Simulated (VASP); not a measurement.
# LaCuTe2 (I-42d) in VASP: single point with LDA

Aim: the single point of LaCuTe2 with LDA.

Program: VASP 6.6.1. These are calculated values, not measurements. Logs are shortened: lines on timing, memory, paths and dates and some standing lists are left out, and cuts for length are marked.

## 1. The structure

It takes space group I-42d (No. 122, tetragonal). Conventional cell: a = 7.171 Å, b = 7.171 Å, c = 14.341 Å, α = 90.00°, β = 90.00°, γ = 90.00°. Cu (site symmetry -4) is surrounded by 4 Te at 3.11 Å. La (site symmetry -4) is surrounded by 4 Te at 3.11 Å. Te (site symmetry 2) is surrounded by 2 Cu at 3.11 Å and 2 La at 3.11 Å.

The cell was built by a generator and needn't be a form met in nature.

## 2. Single point, LDA

Contents of INCAR:

```
PREC     = Accurate       # precision mode
ENCUT    = 520            # plane-wave cutoff, eV
EDIFF    = 1E-7           # SCF threshold, eV
ISMEAR   = 0              # smearing method
SIGMA    = 0.1            # smearing width, eV
LREAL    = False          # projectors in reciprocal space
LASPH    = True           # aspherical terms in the spheres
NELM     = 100            # most SCF steps
ALGO     = Normal         # electronic algorithm
ISIF     = 2              # what is computed and relaxed
LWAVE    = False          # write WAVECAR
LCHARG   = True           # write CHGCAR
GGA      = CA             # functional
LELF     = True           # ELF
LVHAR    = True         
NBANDS   = 44             # bands
```

Contents of KPOINTS:

```
regular mesh
0
Gamma
  4 4 4
```

Contents of POSCAR:

```
LaCuTe2
1.0
   -3.5853500000      3.5853500000      7.1706900000
    3.5853500000     -3.5853500000      7.1706900000
    3.5853500000      3.5853500000     -7.1706900000
Cu La Te
2 2 4
Direct
    0.0000000000      0.0000000000      0.0000000000
    0.7500000000      0.2500000000      0.5000000000
    0.5000000000      0.5000000000      0.0000000000
    0.2500000000      0.7500000000      0.5000000000
    0.3750000000      0.8750000000      1.0000000000
    0.8750000000      0.3750000000      0.0000000000
    0.1250000000      0.1250000000      0.5000000000
    0.6250000000      0.6250000000      0.5000000000
```

Potentials or basis: VASP PAW LDA potentials, release 64 (Cu, La, Te).

Command:

```
cat potpaw_LDA.64/Cu/POTCAR potpaw_LDA.64/La/POTCAR potpaw_LDA.64/Te/POTCAR > POTCAR
mpirun -np 1 vasp_std > vasp.out
```

OUTCAR:

```text
PREC = Accurate
   ENCUT = 520
   EDIFF = 1E-7
   ISMEAR = 0
   LREAL = False
   LASPH = True
   NELM = 100
   ISIF = 2
   GGA = CA

 ion  position               nearest neighbor table
   1  0.000  0.000  0.000-   5 3.11   6 3.11   7 3.11   8 3.11
   2  0.750  0.250  0.500-   6 3.11   7 3.11   8 3.11   5 3.11
   3  0.500  0.500  0.000-   5 3.11   6 3.11   8 3.11   7 3.11
   4  0.250  0.750  0.500-   5 3.11   7 3.11   8 3.11   6 3.11
   5  0.375  0.875  0.000-   1 3.11   2 3.11   3 3.11   4 3.11
   6  0.875  0.375  0.000-   1 3.11   3 3.11   4 3.11   2 3.11
   7  0.125  0.125  0.500-   2 3.11   3 3.11   4 3.11   1 3.11
   8  0.625  0.625  0.500-   1 3.11   2 3.11   4 3.11   3 3.11

  LATTYP: Found a body centered tetragonal cell.
 ALAT       =     7.1707000000
 C/A-ratio  =     1.9999972109

  Lattice vectors:

 A1 = (  -3.5853500000,   3.5853500000,   7.1706900000)
 A2 = (   3.5853500000,  -3.5853500000,   7.1706900000)
 A3 = (   3.5853500000,   3.5853500000,  -7.1706900000)

Analysis of symmetry for initial positions (statically):
=====================================================================
 Subroutine PRICEL returns:
 Original cell was already a primitive cell.

 Routine SETGRP: Setting up the symmetry group for a
 body centered tetragonal supercell.

 Subroutine GETGRP returns: Found  8 space group operations
 (whereof  4 operations were pure point group operations)
 out of a pool of 16 trial point group operations.

The static configuration has the point symmetry S_4 .
 The point group associated with its full space group is D_2d.

Analysis of symmetry for dynamics (positions and initial velocities):
=====================================================================
 Subroutine PRICEL returns:
 Original cell was already a primitive cell.

 Routine SETGRP: Setting up the symmetry group for a
 body centered tetragonal supercell.

 Subroutine GETGRP returns: Found  8 space group operations
 (whereof  4 operations were pure point group operations)
 out of a pool of 16 trial point group operations.

The dynamic configuration has the point symmetry S_4 .
 The point group associated with its full space group is D_2d.

 Subroutine INISYM returns: Found  8 space group operations
[... 98 lines left out ...]
   LREAL  =      F    real-space projection
   EDIFFG = 0.1E-05   stopping-criterion for IOM
   NSW    =      0    number of steps for IOM
   IBRION =     -1    ionic relax: 0-MD 1-quasi-New 2-CG
   NFREE  =      0    steps in history (QN), initial steepest desc. (CG)
   ISIF   =      2    stress and relaxation
   ISYM   =      2    0-nonsym 1-usesym 2-fastsym
   POTIM  = 0.5000    time-step for ionic-motion
   TEBEG  =    0.0;   TEEND  =   0.0 temperature during run
   PSTRESS=    0.0 pullay stress
   NELECT =      68.0000    total number of electrons
   NUPDOWN=      -1.0000    fix difference up-down
   EMIN   =  10.00;   EMAX   =-10.00  energy-range for DOS
   EFERMI =   0.00;   METHOD = LEGACY
   ISMEAR =     0;   SIGMA  =   0.10  broadening in eV -4-tet -1-fermi 0-gaus
   EFERMI_NEDOS =   21; number of points for ismear=-14 and -15
   IALGO  =     38    algorithm
   IMIX   =      4    mixing-type and parameters
     AMIX     =   0.40;   BMIX     =  1.00
     AMIX_MAG =   1.60;   BMIX_MAG =  1.00
  volume/ion in A,a.u.               =      46.09       311.02
  Fermi-wavevector in a.u.,A,eV,Ry     =   0.931858  1.760956 11.814748  0.868360
  Thomas-Fermi vector in A             =   2.058395
   LORBIT       =      0    0 simple, 1 ext, 2 COOP (PROOUT), +10 PAW based schemes
   GGA     = CA    functional components
   LHFCALC =     F    Hartree Fock is set to
   AEXX    =    0.0000 exact exchange contribution
   IVDW    =     0    specifies the selected vdW correction
   LEPSILON=     F    determine dielectric tensor
   LRPA    =     F    only Hartree local field effects (RPA)
 non-spin polarized calculation
 Gauss-broadening in eV      SIGMA  =   0.10
  energy-cutoff  :      520.00
  volume of cell :      368.71
 maximum number of plane-waves:      9962
 NGX is ok and might be reduce to    70
   NGX = 33   NGY = 33   NGZ = 33

 number of electron      67.9999997 magnetization

 Free energy of the ion-electron system (eV)
  ---------------------------------------------------
  ext. energy  EPLUGINS =         0.00000000
  ---------------------------------------------------
  free energy    TOTEN  =       -37.36056114 eV

  energy without entropy =      -37.36056114  energy(sigma->0) =      -37.36056114

 E-fermi :   2.2715     XC(G=0):  -7.7204

 val. band max:        1.7247353024   @ k =  -0.2500   0.2500   0.0000
 cond. band min:       2.9080174164   @ k =   0.0000   0.0000   0.0000
 fundamental gap:      1.1832821140
 Fermi energy:         2.2715135499

 k-point     1 :       0.0000    0.0000    0.0000
  band No.  band energies     occupation
      1     -30.8011      2.00000
      2     -30.7971      2.00000
      3     -14.6210      2.00000
      4     -14.6075      2.00000
      5     -14.6075      2.00000
      6     -14.5461      2.00000
[... 600 lines left out ...]
     43       3.6859      0.00000
     44       3.6993      0.00000

------------------------ aborting loop because EDIFF is reached ----------------------------------------

  FORCE on cell =-STRESS in cart. coord.  units (eV):
  Direction    XX          YY          ZZ          XY          YZ          ZX
  --------------------------------------------------------------------------------------
  -------------------------------------------------------------------------------------
  Total      -11.3867425    -11.3867425    -10.7301654      0.0000000     -0.0000000      0.0000000
  in kB      -49.4795828    -49.4795828    -46.6265136      0.0000000     -0.0000000      0.0000000
  external PRESSURE =     -48.5285597 kB  Pullay stress =       0.0000000 kB

 VOLUME and BASIS-vectors are now :
 -----------------------------------------------------------------------------
  energy-cutoff  :      520.00
  volume of cell :      368.71
      direct lattice vectors                 reciprocal lattice vectors
    -3.585350000  3.585350000  7.170690000     0.000000000  0.139456399  0.069728297
     3.585350000 -3.585350000  7.170690000     0.139456399  0.000000000  0.069728297
     3.585350000  3.585350000 -7.170690000     0.139456399  0.139456399  0.000000000

 POSITION                                       TOTAL-FORCE (eV/Angst)
 -----------------------------------------------------------------------------------
      0.00000      0.00000      0.00000         0.000000     -0.000000     -0.000000
      0.00000      3.58535      3.58534         0.000000     -0.000000      0.000000
      0.00000      0.00000      7.17069         0.000000     -0.000000     -0.000000
      3.58535      0.00000      3.58534         0.000000     -0.000000      0.000000
      1.79268     -1.79268      8.96336         0.817537     -0.000000     -0.000000
     -1.79268      1.79268      8.96336        -0.817537      0.000000      0.000000
      1.79268      1.79268     -1.79267         0.000000     -0.817537      0.000000
      1.79268      1.79268      5.37802         0.000000      0.817537     -0.000000
 -----------------------------------------------------------------------------------
    total drift:                                0.000001      0.000001      0.000002

  FREE ENERGIE OF THE ION-ELECTRON SYSTEM (eV)
  ---------------------------------------------------
  free  energy   TOTEN  =       -37.3605611358 eV

  energy  without entropy=      -37.3605611358  energy(sigma->0) =      -37.36056114
```

OSZICAR:

```text
N       E                     dE             d eps       ncg     rms          rms(c)
[... 19 lines left out ...]
DAV:  20    -0.373605720814E+02    0.66261E-04   -0.20075E-04  2072   0.186E-01    0.410E-02
DAV:  21    -0.373605714542E+02    0.62719E-06   -0.48506E-05  2144   0.332E-02    0.268E-02
DAV:  22    -0.373605692824E+02    0.21718E-05   -0.43223E-06  2160   0.158E-02    0.268E-02
DAV:  23    -0.373605678457E+02    0.14367E-05   -0.12861E-06  1672   0.938E-03    0.249E-02
DAV:  24    -0.373605641038E+02    0.37419E-05   -0.31231E-06  1760   0.295E-02    0.222E-02
DAV:  25    -0.373605609807E+02    0.31230E-05   -0.96758E-06  2176   0.429E-02    0.161E-02
DAV:  26    -0.373605612075E+02   -0.22678E-06   -0.23905E-06  1560   0.723E-03    0.119E-02
DAV:  27    -0.373605611358E+02    0.71689E-07   -0.75893E-08  1040   0.276E-03
   1 F= -.37360561E+02 E0= -.37360561E+02  d E =-.383778E-15
```

Wall time 7.8 min (1 thread of Intel Xeon 6975P-C (Granite Rapids), shared host); peak memory 0.63 GiB.

What came out:

```yaml
Free_energy: -37.3606 eV
Pressure: -4.9 GPa
Largest_force: 0.818 eV/Å
Band_gap_on_the_k_mesh: 1.18 eV, indirect (least direct gap 1.35 eV)
```

Forces on the atoms (eV/Å):
```
Cu   0.000  0.000  0.000
Cu   0.000  0.000  0.000
La   0.000  0.000  0.000
La   0.000  0.000  0.000
Te   0.818  0.000  0.000
Te  -0.818  0.000  0.000
Te   0.000 -0.818  0.000
Te   0.000  0.818  0.000
```

Levels at points of the mesh, in eV from the valence-band top:
| k point | band 32 | band 33 | band 34 | band 35 | band 36 | band 37 |
| --- | --- | --- | --- | --- | --- | --- |
| (0.00, 0.00, 0.00) | -0.22 | -0.22 | -0.16 | 1.18 | 1.52 | 1.66 |
| (0.50, 0.00, 0.00) | -0.27 | -0.08 | -0.05 | 1.78 | 1.81 | 1.85 |
| (0.50, 0.50, 0.00) | -0.22 | -0.12 | -0.12 | 1.75 | 1.75 | 1.88 |
| (0.50, 0.50, 0.50) | -0.26 | -0.14 | -0.14 | 1.32 | 1.32 | 1.90 |

Caveat: spin-orbit coupling is left out, which moves the levels of the heavy elements.
